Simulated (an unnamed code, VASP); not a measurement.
**Si26MoC27 (Mo_Si) in two plane-wave programs**

Aim: how closely do two programs agree when they are given the same cell, functional and k mesh? Of the first pair: The structure shown is the start of the unnamed-code relaxation below; VASP solves that cell, so the two are compared at the walk's first step.

Program: the unnamed code. Level of theory: plane waves, with VASP 6.6.1 beside it; r2SCAN. Results are calculated unless marked as measured.

## 1. The starting structure

The cell holds 54 atoms: 26 Si, 27 C and 1 Mo. Its edges and angles: a = 9.242 Å, b = 9.242 Å, c = 9.242 Å, α = 60.0°, β = 60.0°, γ = 60.0°. It derives from SiC (SiC (F-43m)). Nearest the centre at fractional (0.333, 0.667, 0.667): Mo54 at 0.05 Å, C44 at 1.85 Å, C41 at 1.85 Å, C43 at 1.87 Å, C35 at 1.90 Å, Si11 at 3.06 Å, Si7 at 3.06 Å, Si23 at 3.06 Å.

## 2. The unnamed code: relaxation, r2SCAN

The unnamed code runs on its PAW soft_1 files.

The two programs are compared at the cell with which this relaxation starts, whose forces are those of its first step.

Contents of input.yaml:

```yaml
crystal:
  lattice:
    - [0.0, 6.53488873, 6.53488873]
    - [6.53488873, 0.0, 6.53488873]
    - [6.53488873, 6.53488873, 0.0]
  atoms:
    - { symbol: Si, position: [0.0, 0.0, 0.0] }
    - { symbol: C, position: [0.08333333, 0.08333333, 0.08333333] }
    - { symbol: Si, position: [0.0, 0.0, 0.33333333] }
    - { symbol: C, position: [0.08333333, 0.08333333, 0.41666667] }
    - { symbol: Si, position: [0.0, 0.0, 0.66666667] }
    - { symbol: C, position: [0.08333333, 0.08333333, 0.75] }
    - { symbol: Si, position: [0.0, 0.33333333, 0.0] }
    - { symbol: C, position: [0.08333333, 0.41666667, 0.08333333] }
    - { symbol: Si, position: [0.0, 0.33333333, 0.33333333] }
    - { symbol: C, position: [0.08333333, 0.41666667, 0.41666667] }
    - { symbol: Si, position: [0.0, 0.33333333, 0.66666667] }
    - { symbol: C, position: [0.08333333, 0.41666667, 0.75] }
    - { symbol: Si, position: [0.0, 0.66666667, 0.0] }
    - { symbol: C, position: [0.08333333, 0.75, 0.08333333] }
    - { symbol: Si, position: [0.0, 0.66666667, 0.33333333] }
    - { symbol: C, position: [0.08333333, 0.75, 0.41666667] }
    - { symbol: Si, position: [0.0, 0.66666667, 0.66666667] }
    - { symbol: C, position: [0.08333333, 0.75, 0.75] }
    - { symbol: Si, position: [0.33333333, 0.0, 0.0] }
    - { symbol: C, position: [0.41666667, 0.08333333, 0.08333333] }
    - { symbol: Si, position: [0.33333333, 0.0, 0.33333333] }
    - { symbol: C, position: [0.41666667, 0.08333333, 0.41666667] }
    - { symbol: Si, position: [0.33333333, 0.0, 0.66666667] }
    - { symbol: C, position: [0.41666667, 0.08333333, 0.75] }
    - { symbol: Si, position: [0.33333333, 0.33333333, 0.0] }
    - { symbol: C, position: [0.41666667, 0.41666667, 0.08333333] }
    - { symbol: Si, position: [0.33333333, 0.33333333, 0.33333333] }
    - { symbol: C, position: [0.41666667, 0.41666667, 0.41666667] }
    - { symbol: Si, position: [0.33333333, 0.33333333, 0.66666667] }
    - { symbol: C, position: [0.41666667, 0.41666667, 0.75] }
    - { symbol: Si, position: [0.33333333, 0.66666667, 0.0] }
    - { symbol: C, position: [0.41666667, 0.75, 0.08333333] }
    - { symbol: Si, position: [0.33333333, 0.66666667, 0.33333333] }
    - { symbol: C, position: [0.41666667, 0.75, 0.41666667] }
    - { symbol: Mo, position: [0.33333333, 0.66666667, 0.66666667] }
    - { symbol: C, position: [0.41666667, 0.75, 0.75] }
    - { symbol: Si, position: [0.66666667, 0.0, 0.0] }
    - { symbol: C, position: [0.75, 0.08333333, 0.08333333] }
    - { symbol: Si, position: [0.66666667, 0.0, 0.33333333] }
    - { symbol: C, position: [0.75, 0.08333333, 0.41666667] }
    - { symbol: Si, position: [0.66666667, 0.0, 0.66666667] }
    - { symbol: C, position: [0.75, 0.08333333, 0.75] }
    - { symbol: Si, position: [0.66666667, 0.33333333, 0.0] }
    - { symbol: C, position: [0.75, 0.41666667, 0.08333333] }
    - { symbol: Si, position: [0.66666667, 0.33333333, 0.33333333] }
    - { symbol: C, position: [0.75, 0.41666667, 0.41666667] }
    - { symbol: Si, position: [0.66666667, 0.33333333, 0.66666667] }
    - { symbol: C, position: [0.75, 0.41666667, 0.75] }
    - { symbol: Si, position: [0.66666667, 0.66666667, 0.0] }
    - { symbol: C, position: [0.75, 0.75, 0.08333333] }
    - { symbol: Si, position: [0.66666667, 0.66666667, 0.33333333] }
    - { symbol: C, position: [0.75, 0.75, 0.41666667] }
    - { symbol: Si, position: [0.66666667, 0.66666667, 0.66666667] }
    - { symbol: C, position: [0.75, 0.75, 0.75] }
  host:
    repeats: [3, 3, 3]
    atoms:
      - { symbol: Si, position: [0.0, 0.0, 0.0] }
      - { symbol: C, position: [0.25, 0.25, 0.25] }
basis:
  ecutwfc: 500
  xc_grid: 2
hamiltonian:
  xc: r2scan
  pseudopotentials: { kind: paw, paw: { folder: soft_1 } }
kpoints:
  mp_grid: { grid: [2, 2, 2], shift: [0.5, 0.5, 0.5] }
scf:
  occupations: { method: fixed }
  max_iter: 100
output:
  forces: true
  charged_corrections:
    epsilon: 7.06
    static_epsilon: 10.43
    defect_position: [0.333333, 0.666667, 0.666667]
relax:
  f_tol: 0.02
  max_steps: 80
  random_displacement: { amplitude: 0.05, seed: 8059 }
checkpoint:
  write: "../q0.relax.run"
  compress: false
  write_wavefunctions: true
  write_every: 100000
```

Run with:

```sh
> dft run input.yaml --threads 4 --pin off --max-ram 7536MiB --backend cpu --events-out ev --progress --plain --runs-dir out
```

Numbers of over 12 decimals in the logs are rounded to 6 here.

Output:

```text
Engine: dft, aarch64-unknown-linux-gnu
Pseudopotentials: kind: paw
Pseudopotential: Si, paw, valence charge 4, recommended cutoff 500 eV (meta_gga), soft_1/Si.paw
Pseudopotential: C, paw, valence charge 4, recommended cutoff 500 eV (meta_gga), soft_1/C.paw
Pseudopotential: Mo, paw, valence charge 14, recommended cutoff 500 eV (meta_gga), soft_1/Mo.paw
Functional definition: r2SCAN
  parameter k0 = 0.174
  parameter k1 = 0.065
  parameter a1 = 4.9479
  exchange = r2scan_x(k0 = k0, k1 = k1, a1 = a1)
  correlation = r2scan_c
Crystal: 54 atoms, lattice volume = 558.142 Å³
Basis set: ecut = 500 eV, 14163 PW (Γ), exchange–correlation on 144×144×144 points (8 copies of the dense FFT grid, shifted against one another)
Bands: 167, of which v1, the nominal top of the filled ones, is band 113 counted from 1 (112 counted from 0)
Symmetry: 1 space group operations
k-points: 4 of 8 (time reversal used)
Non-local potential: Si, projectors of the file, l = 0: 2, l = 1: 2, l = 2: 1
Non-local potential: C, projectors of the file, l = 0: 2, l = 1: 2, l = 2: 1
Non-local potential: Mo, projectors of the file, l = 0: 3, l = 1: 2, l = 2: 2, l = 3: 1
PAW form: soft (Blöchl's): semilocal exchange-correlation on the pseudo side does not see the compensation charge
PAW frozen core: Si, regenerated for the run's functional (the file was generated under x = pbe(κ = 0.804, μ = 0.219515), c = pbe(β = 0.066725))
PAW frozen core: C, regenerated for the run's functional (the file was generated under x = pbe(κ = 0.804, μ = 0.219515), c = pbe(β = 0.066725))
PAW frozen core: Mo, regenerated for the run's functional (the file was generated under x = pbe(κ = 0.804, μ = 0.219515), c = pbe(β = 0.066725))
PAW one-centre angular grid: Si, 302 points (default); XC on 160 Gauss nodes
PAW one-centre angular grid: C, 302 points (default); XC on 219 of its mesh's 2255 points in the sphere
PAW one-centre angular grid: Mo, 590 points (default); XC on 160 Gauss nodes
Initial density: superposition of atomic densities (chi_scale 0.1, normalization cell, long waves kept (reshape's long-wave potential 0.03 eV rms))
Initial wavefunctions: pseudopotential atomic-orbital guess
Functional: x = r2scan, c = r2scan; τ floored in thin density (d = 2e-4 eV/Å³)
SCF iter   1: F=—  HF=-28419.324829 eV  |F-HF|=—  |Δ(HF+E_count)|=         —  Δρ=1.39e-1  dr2=1.39e2  dr2_τ=1.49e1  ethr=3.10e-3  ⟨swp⟩=5.0  Hψ=2327  notcnv=0  defer=203
preconditioner: auto → Resta (q_TF=auto, 2.347 Å⁻¹)  ε∞=4.0  [insulator: Δε(μ)=0.128 eV  Ē_g=13.389 eV  n_scr=112 (ndim 8)  ℏωp=23.2 eV  f_vac=0.000  ε∞_Penn≈4.0]
SCF iter   2: F=—  HF=-28387.483210 eV  |F-HF|=—  |Δ(HF+E_count)|=    3.18e1  Δρ=5.53e-2  dr2=2.30e1  dr2_τ=3.39e0  ethr=3.10e-3  ⟨swp⟩=4.5  Hψ=1482  notcnv=0  defer=208
SCF iter   3: F=—  HF=-28387.265756 eV  |F-HF|=—  |Δ(HF+E_count)|=   2.17e-1  Δρ=3.47e-2  dr2=1.12e1  dr2_τ=1.12e0  ethr=3.10e-3  ⟨swp⟩=4.2  Hψ=1211  notcnv=0  defer=206
SCF iter   4: F=—  HF=-28386.960139 eV  |F-HF|=—  |Δ(HF+E_count)|=   3.06e-1  Δρ=1.69e-2  dr2=2.10e0  dr2_τ=9.37e-2  ethr=3.10e-3  ⟨swp⟩=3.0  Hψ=1099  notcnv=0  defer=207
SCF iter   5: F=—  HF=-28386.938669 eV  |F-HF|=—  |Δ(HF+E_count)|=   2.15e-2  Δρ=4.17e-3  dr2=1.58e-1  dr2_τ=1.03e-2  ethr=9.31e-4  ⟨swp⟩=3.2  Hψ=651  notcnv=0  defer=207
SCF iter   6: F=—  HF=-28386.941613 eV  |F-HF|=—  |Δ(HF+E_count)|=   2.94e-3  Δρ=1.33e-3  dr2=1.87e-2  dr2_τ=4.71e-4  ethr=6.99e-5  ⟨swp⟩=3.0  Hψ=841  notcnv=0  defer=208
SCF iter   7: F=—  HF=-28386.942038 eV  |F-HF|=—  |Δ(HF+E_count)|=   4.25e-4  Δρ=3.21e-4  dr2=7.73e-4  dr2_τ=5.95e-5  ethr=8.27e-6  ⟨swp⟩=3.5  Hψ=751  notcnv=0  defer=208
SCF iter   8: F=—  HF=-28386.941869 eV  |F-HF|=—  |Δ(HF+E_count)|=   1.69e-4  Δρ=1.36e-4  dr2=7.72e-5  dr2_τ=7.90e-6  ethr=3.42e-7  ⟨swp⟩=2.0  Hψ=780  notcnv=0  defer=208
SCF iter   9: F=-28386.941871 eV  HF=-28386.941873 eV  |F-HF|=2.32e-6  |Δ(HF+E_count)|=   4.26e-6  Δρ=4.57e-5  dr2=8.23e-6  dr2_τ=1.28e-6  ethr=4.42e-9  ⟨swp⟩=5.0  Hψ=2301  notcnv=0
SCF 1 converged in 9 iterations: F = -28386.941871 eV  dr2 = 8.23e-6
  greatest PAW one-centre occupation: 1.000 electrons in one spin orbital (limit 2), on the Mo atom at site 34 (counted from 0), in its partial waves of l = 0
relax step   1: F+E_penalty+E_count = -28386.94187113 eV  Δ(F+E_penalty+E_count) = +0.000e0 eV  max|allowed force component| = 3.773e0 eV/Å  Δτ_max = 0.0000 Å  (9 SCF iters, dr2 threshold 1.00e-5 eV, accepted)
Initial density: handed on by an earlier stage of this run
Initial wavefunctions: those handed on with the density
iter 1 solved again at ethr=1.18e-3 eV; its pass at ethr=3.10e-3 eV (dr2=2.67e0 eV) is discarded
SCF iter   1: F=—  HF=-28389.412192 eV  |F-HF|=—  |Δ(HF+E_count)|=         —  Δρ=1.39e-2  dr2=2.72e0  dr2_τ=8.21e-1  ethr=1.18e-3  ⟨swp⟩=1.0  Hψ=2282  notcnv=0  defer=191
[...]
k-point 2: bands = [... 109 lower, 9.0087, 9.1570, 9.3458, 11.4541, 11.8066, 11.8498, 12.6452, 12.7969, ... 50 higher]
  k-point 3: bands = [... 109 lower, 9.0129, 9.1574, 9.3451, 11.4841, 11.8043, 11.8362, 12.6378, 12.8015, ... 50 higher]
--- Relaxed structure (13 steps of the walk, 10 accepted, 0 SCFs on fresh bases) ---
  F+E_penalty+E_count = -28389.79777037 eV   max|allowed force component| = 1.915e-3 eV/Å
  atoms:
    - { symbol: Si, position: [-0.000242292, 0.000736699, -0.000447053] }
    - { symbol: C, position: [0.083362, 0.083885, 0.082809] }
    - { symbol: Si, position: [-0.000329086, 0.000515617, 0.332882] }
    - { symbol: C, position: [0.082716, 0.084308, 0.415913] }
    - { symbol: Si, position: [-0.00129386, 0.00223224, 0.665013] }
    - { symbol: C, position: [0.082895, 0.084213, 0.749371] }
    - { symbol: Si, position: [-0.000274718, 0.333917, -0.000602944] }
    - { symbol: C, position: [0.082969, 0.416774, 0.083356] }
    - { symbol: Si, position: [-0.000360727, 0.333762, 0.332854] }
    - { symbol: C, position: [0.082913, 0.417312, 0.416130] }
    - { symbol: Si, position: [-0.000626521, 0.334046, 0.666119] }
    - { symbol: C, position: [0.082688, 0.417300, 0.749446] }
    - { symbol: Si, position: [-0.00166135, 0.666312, 0.00176258] }
    - { symbol: C, position: [0.083288, 0.750531, 0.083051] }
    - { symbol: Si, position: [-0.00036607, 0.667285, 0.332867] }
    - { symbol: C, position: [0.082815, 0.750771, 0.416057] }
    - { symbol: Si, position: [-0.000616645, 0.667258, 0.665588] }
    - { symbol: C, position: [0.071528, 0.754142, 0.752751] }
    - { symbol: Si, position: [0.333110, 0.000838538, 6.510971224787943e-5] }
    - { symbol: C, position: [0.417312, 0.083554, 0.083175] }
    - { symbol: Si, position: [0.331813, 0.00225996, 0.331873] }
    - { symbol: C, position: [0.416163, 0.084213, 0.416094] }
    - { symbol: Si, position: [0.332292, 0.00624054, 0.665483] }
    - { symbol: C, position: [0.416846, 0.084492, 0.750017] }
    - { symbol: Si, position: [0.332185, 0.331733, 0.00227496] }
    - { symbol: C, position: [0.416299, 0.417599, 0.082577] }
    - { symbol: Si, position: [0.332902, 0.334055, 0.332580] }
    - { symbol: C, position: [0.416226, 0.417314, 0.415890] }
    - { symbol: Si, position: [0.332341, 0.332531, 0.665541] }
    - { symbol: C, position: [0.419974, 0.402891, 0.753137] }
    - { symbol: Si, position: [0.332549, 0.666987, 0.00489303] }
    - { symbol: C, position: [0.417073, 0.750881, 0.084020] }
    - { symbol: Si, position: [0.332329, 0.667286, 0.332598] }
    - { symbol: C, position: [0.419480, 0.754187, 0.404733] }
    - { symbol: Mo, position: [0.338886, 0.667477, 0.672063] }
    - { symbol: C, position: [0.423284, 0.758843, 0.756511] }
    - { symbol: Si, position: [0.666762, 0.000651745, -2.3653378040278117e-5] }
    - { symbol: C, position: [0.749872, 0.084079, 0.083091] }
    - { symbol: Si, position: [0.666343, 0.000732454, 0.332975] }
    - { symbol: C, position: [0.749601, 0.083878, 0.416579] }
    - { symbol: Si, position: [0.666867, 0.000822086, 0.666328] }
    - { symbol: C, position: [0.750018, 0.083501, 0.750525] }
    - { symbol: Si, position: [0.666418, 0.333979, -0.000360604] }
    - { symbol: C, position: [0.749713, 0.417397, 0.082941] }
    - { symbol: Si, position: [0.666180, 0.333910, 0.332950] }
    - { symbol: C, position: [0.750142, 0.416762, 0.416200] }
    - { symbol: Si, position: [0.669087, 0.331689, 0.665417] }
    - { symbol: C, position: [0.749364, 0.417588, 0.749526] }
    - { symbol: Si, position: [0.666945, 0.667083, 0.000180364] }
    - { symbol: C, position: [0.749869, 0.751084, 0.083140] }
    - { symbol: Si, position: [0.668530, 0.666305, 0.331590] }
    - { symbol: C, position: [0.749822, 0.750524, 0.416529] }
    - { symbol: Si, position: [0.671670, 0.666971, 0.665795] }
    - { symbol: C, position: [0.750803, 0.750840, 0.750337] }
```

Elapsed: 6 min, on 4 threads of Arm Neoverse V2, shared host; peak memory 2.8 GiB.

Reading the cycles: dr2 is the Hartree energy of the density residual (eV), the measure of convergence; HF is the Harris–Foulkes estimate of the energy, which meets the free energy F at convergence.

[end of part 1 of 2]

[Lines on the potential files, build, host, timing and source positions are cut from VASP's logs without a mark.]

[Logs are printed without paths, hosts, clocks, repeated set-up lines and the standing remarks that a program may print on its own settings, such as how far it seeks lower states.]

[Hosts, paths, dates, database ids (printed as entryN), source tags and the programs' standing remarks are cut or masked in the printed files.]

[VASP runs that did not converge can be left out without a line of their own.]
